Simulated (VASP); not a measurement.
# ThSi2 (I4/mmm) in VASP: further runs

One crystal, ThSi2, is run at these levels: PBEsol; tasks: single point, relaxation of shape and atoms at fixed volume.

All numbers are computed with VASP 6.6.1; they aren't measurements. Logs are shortened: lines on timing, memory, paths and dates and some standing lists are left out, and cuts for length are marked.

## (1) The structure

The structure is tetragonal, space group I4/mmm (No. 139). Conventional cell: a = 3.402 Å, b = 3.402 Å, c = 10.242 Å, α = 90.00°, β = 90.00°, γ = 90.00°. Around Th (site symmetry 4/mmm) lie 10 Si at 3.03 to 3.19 Å and 4 Th at 3.40 Å. Si (site symmetry 4mm) is surrounded by 4 Si at 2.58 Å.

The cell comes from a database or a generator and needn't be the stable form of this composition.

## (2) Single point, PBEsol

INCAR

```
SYSTEM = ThSi2
  PREC = Accurate
  ENCUT = 520
  EDIFF = 1E-7
  ISMEAR = 0
  SIGMA = 0.05
  LREAL = .False.
  LASPH = .True.
  NELM = 100
  ALGO = Normal
  ISIF = 2
  LWAVE = .False.
  LCHARG = .False.
  GGA = PS
  NBANDS = 17
```

KPOINTS

```
Automatic mesh
0
Gamma
  14 14 14
  0 0 0
```

POSCAR

```
ThSi2
1.0
   -1.7008334711      1.7008334711      5.1212148664
    1.7008334711     -1.7008334711      5.1212148664
    1.7008334711      1.7008334711     -5.1212148664
Th Si
1 2
Direct
    0.0000000000      0.0000000000      0.0000000000
    0.2960568804      0.2960568804      0.0000000000
    0.7039431196      0.7039431196      0.0000000000
```

Potentials or basis: VASP PAW PBE potentials, release 64 (Th, Si).

Run with:

```console
$ cat potpaw_PBE.64/Th/POTCAR potpaw_PBE.64/Si/POTCAR > POTCAR
$ mpirun -np 1 vasp_std > vasp.out
```

OUTCAR:

```text
SYSTEM = ThSi2
   PREC = Accurate
   ENCUT = 520
   EDIFF = 1E-7
   ISMEAR = 0
   LREAL = .False.
   LASPH = .True.
   NELM = 100
   ISIF = 2
   GGA = PS

 ion  position               nearest neighbor table
   1  0.000  0.000  0.000-   2 3.03   3 3.03   2 3.19   3 3.19   3 3.19   3 3.19   3 3.19   2 3.19
                             2 3.19   2 3.19
   2  0.296  0.296  0.000-   3 2.58   3 2.58   3 2.58   3 2.58   1 3.03   1 3.19   1 3.19   1 3.19
                             1 3.19
   3  0.704  0.704  0.000-   2 2.58   2 2.58   2 2.58   2 2.58   1 3.03   1 3.19   1 3.19   1 3.19
                             1 3.19

  LATTYP: Found a body centered tetragonal cell.
 ALAT       =     3.4016669422
 C/A-ratio  =     3.0110031073

  Lattice vectors:

 A1 = (  -1.7008334711,   1.7008334711,   5.1212148664)
 A2 = (   1.7008334711,  -1.7008334711,   5.1212148664)
 A3 = (   1.7008334711,   1.7008334711,  -5.1212148664)

Analysis of symmetry for initial positions (statically):
=====================================================================
 Subroutine PRICEL returns:
 Original cell was already a primitive cell.

 Routine SETGRP: Setting up the symmetry group for a
 body centered tetragonal supercell.

 Subroutine GETGRP returns: Found 16 space group operations
 (whereof 16 operations were pure point group operations)
 out of a pool of 16 trial point group operations.

The static configuration has the point symmetry D_4h.

Analysis of symmetry for dynamics (positions and initial velocities):
=====================================================================
 Subroutine PRICEL returns:
 Original cell was already a primitive cell.

 Routine SETGRP: Setting up the symmetry group for a
 body centered tetragonal supercell.

 Subroutine GETGRP returns: Found 16 space group operations
 (whereof 16 operations were pure point group operations)
 out of a pool of 16 trial point group operations.

The dynamic configuration has the point symmetry D_4h.

 Subroutine INISYM returns: Found 16 space group operations
 (whereof 16 operations are pure point group operations),
 and found     1 'primitive' translations

----------------------------------------------------------------------------------------

                                     Primitive cell

  volume of cell :      59.2593

  direct lattice vectors                    reciprocal lattice vectors
    -1.700833471  1.700833471  5.121214866     0.000000000  0.293973519  0.097633084
     1.700833471 -1.700833471  5.121214866     0.293973519  0.000000000  0.097633084
     1.700833471  1.700833471 -5.121214866     0.293973519  0.293973519  0.000000000

  length of vectors
     5.657959942  5.657959942  5.657959942     0.309762245  0.309762245  0.415741337

  position of ions in fractional coordinates (direct lattice)
     0.000000000  0.000000000  0.000000000
     0.296056880  0.296056880  0.000000000
     0.703943120  0.703943120  0.000000000

  ion indices of the primitive-cell ions
   primitive index   ion index
                 1           1
                 2           2
                 3           3

----------------------------------------------------------------------------------------

 KPOINTS: Automatic mesh

Automatic generation of k-mesh.
 Grid dimensions read from file:
 generate k-points for:   14   14   14

 Generating k-lattice:

  Cartesian coordinates                     Fractional coordinates (reciprocal lattice)
     0.000000000  0.020998108  0.006973792     0.071428571  0.000000000  0.000000000
     0.020998108  0.000000000  0.006973792     0.000000000  0.071428571  0.000000000
     0.020998108  0.020998108  0.000000000     0.000000000  0.000000000  0.071428571

  Length of vectors
     0.022125875  0.022125875  0.029695810

  Shift w.r.t. Gamma in fractional coordinates (k-lattice)
     0.000000000  0.000000000  0.000000000

 Subroutine IBZKPT returns following result:
 ===========================================

 Found    244 irreducible k-points:

 Following reciprocal coordinates:
            Coordinates               Weight
  0.000000  0.000000  0.000000      1.000000
  0.071429 -0.000000  0.000000      8.000000
  0.142857  0.000000  0.000000      8.000000
  0.214286  0.000000  0.000000      8.000000
  0.285714  0.000000 -0.000000      8.000000
  0.357143  0.000000 -0.000000      8.000000
[... 16 lines left out ...]
  0.214286  0.142857  0.000000     16.000000
  0.285714  0.142857  0.000000     16.000000
 [... further k-points ...]
   k-points           NKPTS =    244   k-points in BZ     NKDIM =    244   number of bands    NBANDS=     17
   number of dos      NEDOS =    301   number of ions     NIONS =      3
   total plane-waves  NPLWV =  74088
   dimension x,y,z NGX =    42 NGY =   42 NGZ =   42
   dimension x,y,z NGXF=    84 NGYF=   84 NGZF=   84
   ions per type =               1   2
   NGX,Y,Z   is equivalent  to a cutoff of  12.34, 12.34, 12.34 a.u.
   NGXF,Y,Z  is equivalent  to a cutoff of  24.68, 24.68, 24.68 a.u.
 SYSTEM =  ThSi2
   PREC   = accura    normal or accurate (medium, high low for compatibility)
   ISTART =      0    job   : 0-new  1-cont  2-samecut
   ICHARG =      2    charge: 1-file 2-atom 10-const
   ISPIN  =      1    spin polarized calculation?
   LNONCOLLINEAR =      F non collinear calculations
   LSORBIT =      F    spin-orbit coupling
   LASPH  =      T    aspherical Exc in radial PAW
   ENCUT  =  520.0 eV  38.22 Ry    6.18 a.u.  10.52 10.52 10.52*2*pi/ulx,y,z
   NELM   =    100;   NELMIN=  2; NELMDL= -5     # of ELM steps
   EDIFF  = 0.1E-06   stopping-criterion for ELM
   LREAL  =      F    real-space projection
   EDIFFG = 0.1E-05   stopping-criterion for IOM
   NSW    =      0    number of steps for IOM
   IBRION =     -1    ionic relax: 0-MD 1-quasi-New 2-CG
   NFREE  =      0    steps in history (QN), initial steepest desc. (CG)
   ISIF   =      2    stress and relaxation
   ISYM   =      2    0-nonsym 1-usesym 2-fastsym
   POTIM  = 0.5000    time-step for ionic-motion
   TEBEG  =    0.0;   TEEND  =   0.0 temperature during run
   PSTRESS=    0.0 pullay stress
   NELECT =      20.0000    total number of electrons
   NUPDOWN=      -1.0000    fix difference up-down
   EMIN   =  10.00;   EMAX   =-10.00  energy-range for DOS
   EFERMI =   0.00;   METHOD = LEGACY
   ISMEAR =     0;   SIGMA  =   0.05  broadening in eV -4-tet -1-fermi 0-gaus
   EFERMI_NEDOS =   21; number of points for ismear=-14 and -15
   IALGO  =     38    algorithm
   IMIX   =      4    mixing-type and parameters
     AMIX     =   0.40;   BMIX     =  1.00
     AMIX_MAG =   1.60;   BMIX_MAG =  1.00
  volume/ion in A,a.u.               =      19.75       133.30
  Fermi-wavevector in a.u.,A,eV,Ry     =   1.139810  2.153929 17.676252  1.299168
  Thomas-Fermi vector in A             =   2.276513
   LORBIT       =      0    0 simple, 1 ext, 2 COOP (PROOUT), +10 PAW based schemes
   GGA     = PS    functional components
   LHFCALC =     F    Hartree Fock is set to
   AEXX    =    0.0000 exact exchange contribution
   IVDW    =     0    specifies the selected vdW correction
   LEPSILON=     F    determine dielectric tensor
   LRPA    =     F    only Hartree local field effects (RPA)
 non-spin polarized calculation
 Gauss-broadening in eV      SIGMA  =   0.05
  energy-cutoff  :      520.00
  volume of cell :       59.26
 maximum number of plane-waves:      1611
   NGX = 21   NGY = 21   NGZ = 21

 number of electron      20.0000000 magnetization

 Free energy of the ion-electron system (eV)
  ---------------------------------------------------
  ext. energy  EPLUGINS =         0.00000000
  ---------------------------------------------------
  free energy    TOTEN  =       -20.70301891 eV

  energy without entropy =      -20.69992760  energy(sigma->0) =      -20.70147325

 E-fermi :   8.7919     XC(G=0): -11.2460

 val. band max:        8.7834909198   @ k =  -0.3571  -0.4286   0.3571
 cond. band min:       8.7927524562   @ k =  -0.2857   0.5000   0.1429
 fundamental gap:      0.0092615363
 Fermi energy:         8.7918554309

 k-point     1 :       0.0000    0.0000    0.0000
  band No.  band energies     occupation
      1     -30.4901      2.00000
      2      -8.8298      2.00000
      3      -7.6006      2.00000
      4      -7.6006      2.00000
      5      -2.9379      2.00000
      6       4.9818      2.00000
[... 9 lines left out ...]
     16      11.6487      0.00000
     17      11.9180      0.00000

 k-point     2 :       0.0714   -0.0000    0.0000
  band No.  band energies     occupation
      1     -30.4833      2.00000
      2      -8.8179      2.00000
      3      -7.7251      2.00000
      4      -7.5903      2.00000
      5      -2.8423      2.00000
      6       4.7178      2.00000
[... 9 lines left out ...]
     16      11.6563      0.00000
     17      11.9023      0.00000

 k-point     3 :       0.1429    0.0000    0.0000
  band No.  band energies     occupation
      1     -30.4643      2.00000
      2      -8.7840      2.00000
      3      -8.0531      2.00000
      4      -7.5613      2.00000
      5      -2.5720      2.00000
      6       4.1797      2.00000
[... 9 lines left out ...]
     16      11.6694      0.00000
     17      11.8679      0.00000

 k-point     4 :       0.2143    0.0000    0.0000
  band No.  band energies     occupation
      1     -30.4367      2.00000
      2      -8.7343      2.00000
      3      -8.4828      2.00000
      4      -7.5191      2.00000
      5      -2.1608      2.00000
      6       3.4417      2.00000
[... 9 lines left out ...]
     16      11.6565      0.00000
     17      11.8529      0.00000
[... 343 lines left out ...]
      1     -30.4387      2.00000
      2      -8.7574      2.00000
      3      -8.0503      2.00000
      4      -7.9583      2.00000
      5      -2.1429      2.00000
      6       3.9312      2.00000
[... 9 lines left out ...]
     16      11.5004      0.00000
     17      11.8234      0.00000

 k-point    23 :       0.2143    0.1429    0.0000
  band No.  band energies     occupation
      1     -30.4112      2.00000
      2      -8.7110      2.00000
      3      -8.4323      2.00000
      4      -7.9469      2.00000
      5      -1.7337      2.00000
      6       3.5747      2.00000
[... 9 lines left out ...]
     16      11.6231      0.00000
     17      11.8247      0.00000

 k-point    24 :       0.2857    0.1429    0.0000
  band No.  band energies     occupation
      1     -30.3805      2.00000
      2      -8.8661      2.00000
      3      -8.6404      2.00000
      4      -7.8924      2.00000
      5      -1.2407      2.00000
      6       2.9711      2.00000
[... 9 lines left out ...]
     16      11.8395      0.00000
     17      11.8978      0.00000

 [... further k-points ...]
[... 5 lines left out ...]
  --------------------------------------------------------------------------------------
  -------------------------------------------------------------------------------------
  Total        0.1950373      0.1950373      0.1550853      0.0000000      0.0000000     -0.0000000
  in kB        5.2731681      5.2731681      4.1929988      0.0000000      0.0000000     -0.0000000
  external PRESSURE =       4.9131116 kB  Pullay stress =       0.0000000 kB

 VOLUME and BASIS-vectors are now :
 -----------------------------------------------------------------------------
  energy-cutoff  :      520.00
  volume of cell :       59.26
      direct lattice vectors                 reciprocal lattice vectors
    -1.700833471  1.700833471  5.121214866     0.000000000  0.293973519  0.097633084
     1.700833471 -1.700833471  5.121214866     0.293973519  0.000000000  0.097633084
     1.700833471  1.700833471 -5.121214866     0.293973519  0.293973519  0.000000000

 POSITION                                       TOTAL-FORCE (eV/Angst)
 -----------------------------------------------------------------------------------
      0.00000      0.00000      0.00000        -0.000000     -0.000000     -0.000000
      0.00000      0.00000      3.03234         0.000000      0.000000      0.004572
      0.00000      0.00000      7.21009         0.000000      0.000000     -0.004572
 -----------------------------------------------------------------------------------
    total drift:                                0.000000     -0.000000      0.000000

  FREE ENERGIE OF THE ION-ELECTRON SYSTEM (eV)
  ---------------------------------------------------
  free  energy   TOTEN  =       -20.7030189118 eV

  energy  without entropy=      -20.6999275980  energy(sigma->0) =      -20.70147325
```

Wall time 4.5 min (1 thread of Intel Xeon 6975P-C (Granite Rapids), shared host); peak memory 0.48 GiB.

What came out:

| Item | Value |
| --- | --- |
| Free energy | -20.7030 eV |
| Pressure | 0.5 GPa |
| Largest force | 0.005 eV/Å |
| Band gap on the k mesh | none (metal or under the smearing width) |

Forces in eV/Å, atoms in the order of the input:
```
Th   0.000  0.000  0.000
Si   0.000  0.000  0.005
Si   0.000  0.000 -0.005
```

Caveat: the PAW data sets were made with another functional, which shifts forces and pressure a little; spin-orbit coupling is left out, which moves the levels of the heavy elements.

## (3) Relaxation of shape and atoms at fixed volume, PBEsol

INCAR

```
PREC = Accurate
ENCUT = 600
EDIFF = 1E-6
ISMEAR = 0
SIGMA = 0.05
LREAL = False
LASPH = True
NELM = 100
ALGO = Normal
ISIF = 4
LWAVE = False
LCHARG = False
GGA = PS
IBRION = 2
NSW = 60
EDIFFG = -0.01
```

KPOINTS

```
regular mesh
0
Gamma
  14 14 14
```

POSCAR

```
ThSi2
1.0
   -1.6989035557      1.6989035557      5.1328566398
    1.6989035557     -1.6989035557      5.1328566398
    1.6989035557      1.6989035557     -5.1328566398
Th Si
1 2
Direct
    0.0000000000      0.0000000000      0.0000000000
    0.2961736563      0.2961736563      0.0000000000
    0.7038263437      0.7038263437      0.0000000000
```

Potentials or basis: VASP PAW PBE potentials, release 64 (Th, Si).

Run with:

```console
$ cat potpaw_PBE.64/Th/POTCAR potpaw_PBE.64/Si/POTCAR > POTCAR
$ mpirun -np 1 vasp_std > vasp.out
```

It took 7.3 min on 1 thread of Intel Xeon 6975P-C (Granite Rapids), shared host; peak memory 0.58 GiB.

Results (log left out):

```
Free energy               : -20.7030 eV
Energy gained by relaxing : 0.1 meV/atom
Ionic steps               : 2
Pressure after relaxing   : 0.5 GPa
Band gap on the k mesh    : none (metal or under the smearing width)
```

Step by step:
| step | energy change (eV) | largest force (eV/Å) | pressure (GPa) | volume (Å³) |
| --- | --- | --- | --- | --- |
| 1 | 0.0000 | 0.0140 | 0.41 | 59.26 |
| 2 | -0.0004 | 0.0004 | 0.52 | 59.26 |

Final structure:
```yaml
crystal:
  lattice:
    - [-1.70143, 1.70143, 5.11764]
    - [1.70143, -1.70143, 5.11764]
    - [1.70143, 1.70143, -5.11764]
  atoms:
    - { symbol: Th, position: [0.00000, 0.00000, 0.00000] }
    - { symbol: Si, position: [0.29611, 0.29611, 0.00000] }
    - { symbol: Si, position: [0.70389, 0.70389, 0.00000] }
```

Levels at points of the mesh, in eV from the Fermi level:
```tsv
k point	band 8	band 9	band 10	band 11	band 12	band 13
(0.00, 0.00, 0.00)	-1.31	-1.31	-1.21	0.89	0.97	2.38
(0.50, 0.00, 0.00)	-1.69	-1.01	0.77	1.19	1.30	1.55
(0.50, 0.50, 0.00)	-4.78	-3.36	-1.69	-0.27	1.28	2.51
(0.50, 0.50, 0.50)	-1.51	-0.72	-0.72	-0.07	1.65	2.39
```

Caveat: the PAW data sets were made with another functional, which shifts forces and pressure a little; spin-orbit coupling is left out, which moves the levels of the heavy elements.
